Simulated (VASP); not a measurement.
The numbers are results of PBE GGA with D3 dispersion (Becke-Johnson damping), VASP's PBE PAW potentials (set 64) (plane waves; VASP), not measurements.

Input for VASP

File POSCAR:
```
SiS2
1
   -2.7084327585     2.7084327585     4.3445515252
    2.7084327585    -2.7084327585     4.3445515252
    2.7084327585     2.7084327585    -4.3445515252
S Si
4 2
Direct
  0.3750000000   0.3561169838   0.4811169838
  0.6438830162   0.1250000000   0.0188830162
  0.8750000000   0.8938830162   0.5188830162
  0.1061169838   0.6250000000   0.9811169838
  0.0000000000   0.0000000000   0.0000000000
  0.7500000000   0.2500000000   0.5000000000
```

INCAR:
```
! general
SYSTEM  = SiS2
PREC    = Accurate
ENCUT   = 400   ! plane-wave cut-off (eV)
LREAL   = .FALSE.   ! projection in real space or not
LASPH   = .TRUE.
NBANDS  = 60

! electronic loop
EDIFF   = 1E-7   ! SCF stop (eV)
NELM    = 100   ! most electronic steps
ALGO    = Normal   ! blocked Davidson

! smearing
ISMEAR  = 0   ! Gaussian
SIGMA   = 0.01   ! width (eV)

! functional
GGA     = PE   ! PBE
IVDW    = 12

! output
LWAVE   = .FALSE.
LCHARG  = .FALSE.
NEDOS   = 1001

! other
LOPTICS = .TRUE.
CSHIFT  = 0.1
```

KPOINTS:
```
Regular mesh
0
Gamma
 7 7 7
```

POTCAR, in this order: S Si (PBE.64 set). Program: vasp_std.

The resulting files:

File OUTCAR:
```
 ion  position               nearest neighbor table
   1  0.375  0.356  0.481-   5 2.14   6 2.14
   2  0.644  0.125  0.019-   5 2.14   6 2.14
   3  0.875  0.894  0.519-   5 2.14   6 2.14
   4  0.106  0.625  0.981-   6 2.14   5 2.14
   5  0.000  0.000  0.000-   1 2.14   2 2.14   3 2.14   4 2.14
   6  0.750  0.250  0.500-   2 2.14   3 2.14   4 2.14   1 2.14
  LATTYP: Found a body centered tetragonal cell.
 ALAT       =     5.4168655170
 C/A-ratio  =     1.6040832144
 Subroutine PRICEL returns:
 Original cell was already a primitive cell.
 Subroutine GETGRP returns: Found  8 space group operations
The static configuration has the point symmetry S_4 .
 The point group associated with its full space group is D_2d.
The dynamic configuration has the point symmetry S_4 .
 Subroutine INISYM returns: Found  8 space group operations
 Subroutine IBZKPT returns following result:
 Found     40 irreducible k-points:

 Following reciprocal coordinates:
            Coordinates               Weight
  0.000000  0.000000  0.000000      1.000000
  0.142857  0.000000 -0.000000      8.000000
  0.285714  0.000000 -0.000000      8.000000
...
```

**OSZICAR**
```
       N       E                     dE             d eps       ncg     rms          rms(c)
DAV:   1     0.102683266809E+03    0.10268E+03   -0.96070E+03  4800   0.362E+02
DAV:   2    -0.254022730721E+02   -0.12809E+03   -0.12053E+03  5944   0.100E+02
DAV:   3    -0.317288694719E+02   -0.63266E+01   -0.62323E+01  5984   0.207E+01
DAV:   4    -0.317857874088E+02   -0.56918E-01   -0.56898E-01  5856   0.217E+00
DAV:   5    -0.317864648288E+02   -0.67742E-03   -0.67739E-03  5888   0.236E-01    0.173E+01
DAV:   6    -0.311344248605E+02    0.65204E+00   -0.30084E-01  5536   0.173E+00    0.111E+01
DAV:   7    -0.310594725695E+02    0.74952E-01   -0.32337E-01  5880   0.149E+00    0.258E+00
DAV:   8    -0.310528800991E+02    0.65925E-02   -0.34366E-02  5576   0.524E-01    0.992E-01
DAV:   9    -0.310531604790E+02   -0.28038E-03   -0.35647E-03  5752   0.174E-01    0.345E-01
DAV:  10    -0.310530618591E+02    0.98620E-04   -0.56416E-04  5840   0.604E-02    0.205E-01
DAV:  11    -0.310531411139E+02   -0.79255E-04   -0.11628E-04  5424   0.307E-02    0.687E-02
DAV:  12    -0.310531401049E+02    0.10089E-05   -0.19473E-06  5952   0.435E-03    0.329E-02
DAV:  13    -0.310531409032E+02   -0.79830E-06   -0.16660E-06  5464   0.331E-03    0.588E-03
DAV:  14    -0.310531409092E+02   -0.59449E-08   -0.89814E-08  5600   0.852E-04
   1 F= -.32757489E+02 E0= -.32757489E+02  d E =-.115796E-14
 imaginary and real dielectric function
```

File OUTCAR:
```
------------------------ aborting loop because EDIFF is reached ----------------------------------------
 Edisp (eV)   -1.70435
  FORCE on cell =-STRESS in cart. coord.  units (eV):
  Direction    XX          YY          ZZ          XY          YZ          ZX
  --------------------------------------------------------------------------------------
  Total      -0.03376    -0.03376     0.11569     0.00000     0.00000     0.00000
  in kB      -0.42435    -0.42435     1.45398     0.00000     0.00000     0.00000
  external pressure =        0.20 kB  Pullay stress =        0.00 kB
  volume of cell :      127.48
      direct lattice vectors                 reciprocal lattice vectors
    -2.708432758  2.708432758  4.344551525     0.000000000  0.184608607  0.115086677
     2.708432758 -2.708432758  4.344551525     0.184608607  0.000000000  0.115086677
     2.708432758  2.708432758 -4.344551525     0.184608607  0.184608607  0.000000000
 POSITION                                       TOTAL-FORCE (eV/Angst)
 -----------------------------------------------------------------------------------
      1.25193      1.35422      1.08614         0.002449      0.000000     -0.000000
     -1.35422      1.45650      3.25841         0.000000     -0.002449      0.000000
      1.45650      1.35422      5.43069        -0.002449      0.000000      0.000000
      4.06265      1.25193     -1.08614         0.000000      0.002449     -0.000000
      0.00000      0.00000      0.00000         0.000000     -0.000000     -0.000000
     -0.00000      2.70843      2.17228         0.000000      0.000000      0.000000
 -----------------------------------------------------------------------------------
    total drift:                                0.000001      0.000001      0.000001
  FREE ENERGIE OF THE ION-ELECTRON SYSTEM (eV)
  ---------------------------------------------------
  free  energy   TOTEN  =       -32.7574892441 eV

  energy  without entropy=      -32.7574892441  energy(sigma->0) =      -32.75748924

 plasma frequency squared (from intraband transitions) (eV^2)
  --------------------------------------------------------------------------------------
       0.000       0.000       0.000
       0.000       0.000       0.000
       0.000       0.000       0.000

 plasma frequency squared (from interband transitions, int dw w eps(2)(w)) (eV^2)
  --------------------------------------------------------------------------------------
     295.840       0.000       0.000      -0.000      -0.000       0.000
       0.000       0.000     295.840       0.000      -0.000      -0.000
      -0.000      -0.000      -0.000       0.000     294.566       0.000
```
(Selected blocks of OUTCAR.)

OUTCAR:
```
 val. band max:        3.2378867358   @ k =  -0.2857   0.2857   0.2857

 cond. band min:       6.1787317199   @ k =   0.0000   0.0000   0.0000


 Fermi energy:         3.2876493151

 k-point     1 :       0.0000    0.0000    0.0000
  band No.  band energies     occupation
      1     -11.0644      2.00000
      2      -8.6304      2.00000
      3      -8.6304      2.00000
      4      -8.1177      2.00000
      5      -5.0563      2.00000
      6      -1.6159      2.00000
      7      -1.6159      2.00000
      8      -1.1660      2.00000
      9      -0.8230      2.00000
     10      -0.1734      2.00000
     11       1.2831      2.00000
     12       1.6645      2.00000
     13       1.6645      2.00000
     14       2.8192      2.00000
     15       2.8192      2.00000
     16       3.1693      2.00000
     17       6.1787      0.00000
     18       7.2509      0.00000
     19       7.4851      0.00000
     20       8.9116      0.00000
     21       8.9116      0.00000
     22       9.4334      0.00000
     23      10.6945      0.00000
     24      10.6945      0.00000
     25      11.4982      0.00000
     26      11.6088      0.00000
     27      12.4313      0.00000
     28      12.6934      0.00000
     29      13.3931      0.00000
     30      14.0349      0.00000
     31      14.0349      0.00000
     32      14.4265      0.00000
     33      15.5843      0.00000
     34      15.5843      0.00000
     35      16.9729      0.00000
     36      17.6471      0.00000
     37      17.6471      0.00000
     38      18.1737      0.00000
     39      18.4467      0.00000
     40      18.6200      0.00000
     41      18.6269      0.00000
     42      18.6632      0.00000
     43      18.6632      0.00000
     44      19.3240      0.00000
     45      19.7209      0.00000
     46      19.7209      0.00000
     47      20.1158      0.00000
     48      20.1158      0.00000
     49      20.4338      0.00000
     50      20.4905      0.00000
     51      22.2637      0.00000
...
```

The structure comes from a measured SiS2 entry (I-42d) of the Crystallography Open Database, whose conditions weren't checked. It was relaxed first.
